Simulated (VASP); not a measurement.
Method: AM05 GGA, VASP's PBE PAW potentials (set 64) (plane waves; VASP).

A VASP calculation is set up with these files.

KPOINTS:
```
Automatic mesh
0
Gamma
7 7 4
0 0 0
```

### INCAR
```
SYSTEM = AlN
PREC = Accurate
ENCUT = 520
EDIFF = 1E-6
NELM = 100
ALGO = Normal
LREAL = .FALSE.
LASPH = .TRUE.
ISMEAR = 0
SIGMA = 0.05
GGA = AM
LWAVE = .FALSE.
LCHARG = .FALSE.
IBRION = 2
ISIF = 3
NSW = 60
EDIFFG = -0.02
```

File POSCAR:
```
AlN
1
    1.5550000000    -2.6933390000     0.0000000000
    1.5550000000     2.6933390000     0.0000000000
    0.0000000000     0.0000000000     4.9800000000
Al N
2 2
Direct
  0.6666670000   0.3333330000   0.5000000000
  0.3333330000   0.6666670000   0.0000000000
  0.6666670000   0.3333330000   0.8820000000
  0.3333330000   0.6666670000   0.3820000000
```

POTCAR, in this order: Al N (PBE.64 set). Program: vasp_std.

Question: What will the output report for the number of irreducible k-points (NKPTS), largest plane-wave count, number of space-group operations, FFT grid (NGX, NGY, NGZ)?

Answer: 
```json
{
  "number of irreducible k-points (NKPTS)": "24",
  "largest_plane_wave_count": "1134",
  "number_of_space_group_operations": "12",
  "FFT grid (NGX, NGY, NGZ)": "24 × 24 × 40"
}
```

The compound is AlN in the wurtzite structure. This run relaxes it. Symmetry was kept, so distortions that lower it aren't found.
